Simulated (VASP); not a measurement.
# Mg2TeS (alpha-NaFeO2 type (invented)) (R-3m) in VASP: notebook

Runs on Mg2TeS (alpha-NaFeO2 type (invented)). Level: PBEsol. Tasks: single point, relaxation of the atoms.

All numbers are computed with VASP 6.6.1; they aren't measurements. Logs are shortened: lines on timing, memory, paths and dates and some standing lists are left out, and cuts for length are marked.

## (1) The cell of the first run

It takes space group R-3m (No. 166, trigonal). The conventional cell has a = 3.925 Å, b = 3.925 Å, c = 19.188 Å, α = 90.00°, β = 90.00°, γ = 120.00°. Within 3.5 Å of S (site symmetry -3m) lie 6 Mg at 2.68 Å. Within 3.8 Å of Te (site symmetry -3m) lie 6 Mg at 2.88 Å. Within 3.5 Å of Mg (site symmetry 3m) lie 3 S at 2.68 Å and 3 Te at 2.88 Å.

## (2) Single point, PBEsol (strain zz of -0.005, then relaxed in part)

The input, INCAR:

```
SYSTEM = Mg2TeS
ALGO = Normal
EDIFF = 1E-7
ENCUT = 520
GGA = PS
ISIF = 2
ISMEAR = 0
LASPH = .TRUE.
LCHARG = .FALSE.
LREAL = .FALSE.
LWAVE = .FALSE.
NBANDS = 16
NELM = 80
PREC = Accurate
SIGMA = 0.01
```

The input, KPOINTS:

```
k-points
0
G
  9 9 9
  0 0 0
```

The input, POSCAR:

```
Mg2TeS
1.0
    1.9624107107      1.1329985202      6.3958568272
   -1.9624107107      1.1329985202      6.3958568272
    0.0000000000     -2.2659965360      6.3958569166
S Te Mg
1 1 2
Direct
    1.0000000000      0.0000000000      0.0000000000
    0.5000000000      0.5000000000      0.5000000000
    0.2589776851      0.2589776851      0.2589776851
    0.7410223149      0.7410223149      0.7410223149
```

Potentials or basis: VASP PAW PBE potentials, release 64 (S, Te, Mg).

Run with:

```console
> cat potpaw_PBE.64/S/POTCAR potpaw_PBE.64/Te/POTCAR potpaw_PBE.64/Mg/POTCAR > POTCAR
> mpirun -np 1 vasp_std > vasp.out
```

OUTCAR:

```text
SYSTEM = Mg2TeS
   EDIFF = 1E-7
   ENCUT = 520
   GGA = PS
   ISIF = 2
   ISMEAR = 0
   LASPH = .TRUE.
   LREAL = .FALSE.
   NELM = 80
   PREC = Accurate

 ion  position               nearest neighbor table
   1  0.000  0.000  0.000-   4 2.68   4 2.68   3 2.68   3 2.68   4 2.68   3 2.68
   2  0.500  0.500  0.500-   3 2.88   3 2.88   4 2.88   4 2.88   3 2.88   4 2.88
   3  0.259  0.259  0.259-   1 2.68   1 2.68   1 2.68   2 2.88   2 2.88   2 2.88   4 3.64   4 3.64
                             4 3.64
   4  0.741  0.741  0.741-   1 2.68   1 2.68   1 2.68   2 2.88   2 2.88   2 2.88   3 3.64   3 3.64
                             3 3.64

  LATTYP: Found a trigonal (rhomboedric) cell.
 ALAT       =     6.7854053673
 COS(alpha) =     0.8327145339

  Lattice vectors:

 A1 = (   1.9624107107,   1.1329985202,   6.3958568272)
 A2 = (  -1.9624107107,   1.1329985202,   6.3958568272)
 A3 = (   0.0000000000,  -2.2659965360,   6.3958569166)

Analysis of symmetry for initial positions (statically):
=====================================================================
 Subroutine PRICEL returns:
 Original cell was already a primitive cell.

 Routine SETGRP: Setting up the symmetry group for a
 trigonal (rhombohedral) supercell.

 Subroutine GETGRP returns: Found 12 space group operations
 (whereof 12 operations were pure point group operations)
 out of a pool of 12 trial point group operations.

The static configuration has the point symmetry D_3d.

Analysis of symmetry for dynamics (positions and initial velocities):
=====================================================================
 Subroutine PRICEL returns:
 Original cell was already a primitive cell.

 Routine SETGRP: Setting up the symmetry group for a
 trigonal (rhombohedral) supercell.

 Subroutine GETGRP returns: Found 12 space group operations
 (whereof 12 operations were pure point group operations)
 out of a pool of 12 trial point group operations.

The dynamic configuration has the point symmetry D_3d.

 Subroutine INISYM returns: Found 12 space group operations
 (whereof 12 operations are pure point group operations),
 and found     1 'primitive' translations

----------------------------------------------------------------------------------------

                                     Primitive cell

  volume of cell :      85.3236

  direct lattice vectors                    reciprocal lattice vectors
     1.962410711  1.132998520  6.395856827     0.254788662  0.147102304  0.052117068
    -1.962410711  1.132998520  6.395856827    -0.254788662  0.147102304  0.052117068
     0.000000000 -2.265996536  6.395856917     0.000000000 -0.294204604  0.052117080

  length of vectors
     6.785405367  6.785405367  6.785405367     0.298785105  0.298785105  0.298785105

  position of ions in fractional coordinates (direct lattice)
     0.000000000  0.000000000  0.000000000
     0.500000000  0.500000000  0.500000000
     0.258977685  0.258977685  0.258977685
     0.741022315  0.741022315  0.741022315

  ion indices of the primitive-cell ions
   primitive index   ion index
                 1           1
                 2           2
                 3           3
                 4           4

----------------------------------------------------------------------------------------

 KPOINTS: k-points

Automatic generation of k-mesh.
 Grid dimensions read from file:
 generate k-points for:    9    9    9

 Generating k-lattice:

  Cartesian coordinates                     Fractional coordinates (reciprocal lattice)
     0.028309851  0.016344700  0.005790785     0.111111111  0.000000000  0.000000000
    -0.028309851  0.016344700  0.005790785     0.000000000  0.111111111  0.000000000
     0.000000000 -0.032689400  0.005790787    -0.000000000 -0.000000000  0.111111111

  Length of vectors
     0.033198345  0.033198345  0.033198345

  Shift w.r.t. Gamma in fractional coordinates (k-lattice)
     0.000000000  0.000000000  0.000000000

 Subroutine IBZKPT returns following result:
 ===========================================

 Found     85 irreducible k-points:

 Following reciprocal coordinates:
            Coordinates               Weight
  0.000000  0.000000  0.000000      1.000000
  0.111111  0.000000 -0.000000      6.000000
  0.222222  0.000000  0.000000      6.000000
  0.333333  0.000000  0.000000      6.000000
  0.444444  0.000000  0.000000      6.000000
  0.111111  0.111111 -0.000000      6.000000
[... 16 lines left out ...]
 -0.333333  0.333333  0.000000      6.000000
  0.444444  0.444444  0.000000      6.000000
 [... further k-points ...]
   k-points           NKPTS =     85   k-points in BZ     NKDIM =     85   number of bands    NBANDS=     16
   number of dos      NEDOS =    301   number of ions     NIONS =      4
   total plane-waves  NPLWV = 125000
   dimension x,y,z NGX =    50 NGY =   50 NGZ =   50
   dimension x,y,z NGXF=   100 NGYF=  100 NGZF=  100
   ions per type =               1   1   2
   NGX,Y,Z   is equivalent  to a cutoff of  12.25, 12.25, 12.25 a.u.
   NGXF,Y,Z  is equivalent  to a cutoff of  24.50, 24.50, 24.50 a.u.
 SYSTEM =  Mg2TeS
   PREC   = accura    normal or accurate (medium, high low for compatibility)
   ISTART =      0    job   : 0-new  1-cont  2-samecut
   ICHARG =      2    charge: 1-file 2-atom 10-const
   ISPIN  =      1    spin polarized calculation?
   LNONCOLLINEAR =      F non collinear calculations
   LSORBIT =      F    spin-orbit coupling
   LASPH  =      T    aspherical Exc in radial PAW
   ENCUT  =  520.0 eV  38.22 Ry    6.18 a.u.  12.62 12.62 12.62*2*pi/ulx,y,z
   NELM   =     80;   NELMIN=  2; NELMDL= -5     # of ELM steps
   EDIFF  = 0.1E-06   stopping-criterion for ELM
   LREAL  =      F    real-space projection
   EDIFFG = 0.1E-05   stopping-criterion for IOM
   NSW    =      0    number of steps for IOM
   IBRION =     -1    ionic relax: 0-MD 1-quasi-New 2-CG
   NFREE  =      0    steps in history (QN), initial steepest desc. (CG)
   ISIF   =      2    stress and relaxation
   ISYM   =      2    0-nonsym 1-usesym 2-fastsym
   POTIM  = 0.5000    time-step for ionic-motion
   TEBEG  =    0.0;   TEEND  =   0.0 temperature during run
   PSTRESS=    0.0 pullay stress
   NELECT =      16.0000    total number of electrons
   NUPDOWN=      -1.0000    fix difference up-down
   EMIN   =  10.00;   EMAX   =-10.00  energy-range for DOS
   EFERMI =   0.00;   METHOD = LEGACY
   ISMEAR =     0;   SIGMA  =   0.01  broadening in eV -4-tet -1-fermi 0-gaus
   EFERMI_NEDOS =   21; number of points for ismear=-14 and -15
   IALGO  =     38    algorithm
   IMIX   =      4    mixing-type and parameters
     AMIX     =   0.40;   BMIX     =  1.00
     AMIX_MAG =   1.60;   BMIX_MAG =  1.00
  volume/ion in A,a.u.               =      21.33       143.95
  Fermi-wavevector in a.u.,A,eV,Ry     =   0.937041  1.770750 11.946530  0.878045
  Thomas-Fermi vector in A             =   2.064111
   LORBIT       =      0    0 simple, 1 ext, 2 COOP (PROOUT), +10 PAW based schemes
   GGA     = PS    functional components
   LHFCALC =     F    Hartree Fock is set to
   AEXX    =    0.0000 exact exchange contribution
   IVDW    =     0    specifies the selected vdW correction
   LEPSILON=     F    determine dielectric tensor
   LRPA    =     F    only Hartree local field effects (RPA)
 non-spin polarized calculation
 Gauss-broadening in eV      SIGMA  =   0.01
  energy-cutoff  :      520.00
  volume of cell :       85.32
 maximum number of plane-waves:      2322
   NGX = 25   NGY = 25   NGZ = 25

 number of electron      15.9999999 magnetization

 Free energy of the ion-electron system (eV)
  ---------------------------------------------------
  ext. energy  EPLUGINS =         0.00000000
  ---------------------------------------------------
  free energy    TOTEN  =       -15.65354836 eV

  energy without entropy =      -15.65354836  energy(sigma->0) =      -15.65354836

 E-fermi :   5.5060     XC(G=0):  -9.5792

 val. band max:        5.4107644811   @ k =   0.0000   0.0000   0.0000
 cond. band min:       5.9040574282   @ k =  -0.4444  -0.4444   0.1111
 fundamental gap:      0.4932929471
 Fermi energy:         5.5060244332

 k-point     1 :       0.0000    0.0000    0.0000
  band No.  band energies     occupation
      1      -8.2465      2.00000
      2      -6.1208      2.00000
      3      -0.6003      2.00000
      4       2.8678      2.00000
      5       2.8678      2.00000
      6       4.2877      2.00000
[... 8 lines left out ...]
     15      11.3052      0.00000
     16      12.3286      0.00000

 k-point     2 :       0.1111    0.0000   -0.0000
  band No.  band energies     occupation
      1      -8.1687      2.00000
      2      -6.0403      2.00000
      3      -0.4520      2.00000
      4       2.3125      2.00000
      5       2.7689      2.00000
      6       4.1817      2.00000
[... 8 lines left out ...]
     15      11.6378      0.00000
     16      12.1742      0.00000

 k-point     3 :       0.2222    0.0000    0.0000
  band No.  band energies     occupation
      1      -7.9593      2.00000
      2      -5.8160      2.00000
      3      -0.0256      2.00000
      4       1.2968      2.00000
      5       2.5415      2.00000
      6       2.8594      2.00000
[... 8 lines left out ...]
     15      12.0744      0.00000
     16      13.0128      0.00000

 k-point     4 :       0.3333    0.0000    0.0000
  band No.  band energies     occupation
      1      -7.6954      2.00000
      2      -5.5141      2.00000
      3       0.3235      2.00000
      4       0.7281      2.00000
      5       1.4738      2.00000
      6       2.3140      2.00000
[... 8 lines left out ...]
     15      12.1613      0.00000
     16      12.7351      0.00000
[... 324 lines left out ...]
 k-point    22 :      -0.4444    0.3333    0.0000
  band No.  band energies     occupation
      1      -7.4303      2.00000
      2      -5.1167      2.00000
      3      -0.2820      2.00000
      4       0.5216      2.00000
      5       0.9908      2.00000
      6       2.5128      2.00000
[... 8 lines left out ...]
     15      13.0986      0.00000
     16      14.2852      0.00000

 k-point    23 :      -0.3333    0.3333    0.0000
  band No.  band energies     occupation
      1      -7.3839      2.00000
      2      -5.0379      2.00000
      3       0.0932      2.00000
      4       0.3493      2.00000
      5       0.9701      2.00000
      6       1.6951      2.00000
[... 8 lines left out ...]
     15      12.8270      0.00000
     16      13.6658      0.00000

 k-point    24 :       0.4444    0.4444    0.0000
  band No.  band energies     occupation
      1      -7.5037      2.00000
      2      -5.2333      2.00000
      3      -0.6375      2.00000
      4       0.1963      2.00000
      5       2.0696      2.00000
      6       2.3770      2.00000
[... 8 lines left out ...]
     15      13.4752      0.00000
     16      14.7909      0.00000

 [... further k-points ...]
[... 5 lines left out ...]
  --------------------------------------------------------------------------------------
  -------------------------------------------------------------------------------------
  Total        0.0687052      0.0687052      0.2731518      0.0000000      0.0000000      0.0000000
  in kB        1.2901236      1.2901236      5.1291501      0.0000000      0.0000001      0.0000000
  external PRESSURE =       2.5697991 kB  Pullay stress =       0.0000000 kB

 VOLUME and BASIS-vectors are now :
 -----------------------------------------------------------------------------
  energy-cutoff  :      520.00
  volume of cell :       85.32
      direct lattice vectors                 reciprocal lattice vectors
     1.962410711  1.132998520  6.395856827     0.254788662  0.147102304  0.052117068
    -1.962410711  1.132998520  6.395856827    -0.254788662  0.147102304  0.052117068
     0.000000000 -2.265996536  6.395856917     0.000000000 -0.294204604  0.052117080

 POSITION                                       TOTAL-FORCE (eV/Angst)
 -----------------------------------------------------------------------------------
      0.00000      0.00000      0.00000        -0.000000     -0.000000      0.000000
      0.00000      0.00000      9.59379         0.000000     -0.000000      0.000000
      0.00000      0.00000      4.96915        -0.000000      0.000000      0.010414
      0.00000      0.00000     14.21842        -0.000000     -0.000000     -0.010414
 -----------------------------------------------------------------------------------
    total drift:                               -0.000000      0.000000     -0.000000

  FREE ENERGIE OF THE ION-ELECTRON SYSTEM (eV)
  ---------------------------------------------------
  free  energy   TOTEN  =       -15.6535483562 eV

  energy  without entropy=      -15.6535483562  energy(sigma->0) =      -15.65354836
```

It took 3 min on 1 thread of Intel Xeon 6975P-C (Granite Rapids), shared host; peak memory 0.42 GiB.

What came out:

```
Free energy            : -15.6535 eV
Pressure               : 0.3 GPa
Largest force          : 0.010 eV/Å
Band gap on the k mesh : 0.49 eV, indirect (least direct gap 0.99 eV)
```

Forces in eV/Å, atoms in the order of the input:
```
S    0.000  0.000  0.000
Te   0.000  0.000  0.000
Mg   0.000  0.000  0.010
Mg   0.000  0.000 -0.010
```

Caveat: the cell differs from its parent crystal (strain zz of -0.005, then relaxed in part); the PAW data sets were made with another functional, which shifts forces and pressure a little; spin-orbit coupling is left out, which moves the levels of the heavy elements.

## (3) Relaxation of the atoms, PBEsol (strain zz of -0.005)

The input, INCAR:

```
PREC = Accurate
ENCUT = 520
EDIFF = 1E-7
ISMEAR = 0
SIGMA = 0.01
LREAL = False
LASPH = True
NELM = 60
ALGO = Normal
ISIF = 2
LWAVE = False
LCHARG = False
GGA = PS
IBRION = 2
NSW = 50
EDIFFG = -0.002
```

The input, KPOINTS:

```
Automatic mesh
0
Gamma
  9 9 9
```

The input, POSCAR:

```
Mg2TeS
1.0
    1.9624107107      1.1329985211      6.3958568274
   -1.9624107107      1.1329985211      6.3958568274
    0.0000000000     -2.2659965351      6.3958569163
S Te Mg
1 1 2
Direct
    1.0000000000      0.0000000000      0.0000000000
    0.5000000000      0.5000000000      0.5000000000
    0.2589501471      0.2589501471      0.2589501471
    0.7410498529      0.7410498529      0.7410498529
```

Potentials or basis: VASP PAW PBE potentials, release 64 (S, Te, Mg).

Run with:

```console
> cat potpaw_PBE.64/S/POTCAR potpaw_PBE.64/Te/POTCAR potpaw_PBE.64/Mg/POTCAR > POTCAR
> mpirun -np 1 vasp_std > vasp.out
```

Run time: 5.3 min. Hardware: 1 thread of Intel Xeon 6975P-C (Granite Rapids), shared host; peak memory 0.45 GiB.

It converged, with:

```
Free energy               : -15.6536 eV
Energy gained by relaxing : 0.0 meV/atom
Ionic steps               : 5
Pressure after relaxing   : 0.3 GPa
Band gap on the k mesh    : 0.49 eV, indirect (least direct gap 0.99 eV)
```

Stress tensor (GPa, compression positive):
```
0.13 0.00 0.00
0.00 0.13 0.00
0.00 0.00 0.51
```

Final structure:
```
S Te Mg
1.0
     1.96241    1.13300    6.39586
    -1.96241    1.13300    6.39586
     0.00000   -2.26600    6.39586
S Te Mg
1 1 2
Cartesian
  0.0000 0.0000 0.0000
  0.0000 0.0000 9.5938
  0.0000 0.0000 4.9703
  0.0000 0.0000 14.2173
```

Levels at points of the mesh, in eV from the valence-band top:
```csv
k point,band 6,band 7,band 8,band 9,band 10,band 11
"(0.00, 0.00, 0.00)",-1.13,0.00,0.00,0.99,3.54,4.38
```

Caveat: the cell differs from its parent crystal (strain zz of -0.005); the PAW data sets were made with another functional, which shifts forces and pressure a little; spin-orbit coupling is left out, which moves the levels of the heavy elements.
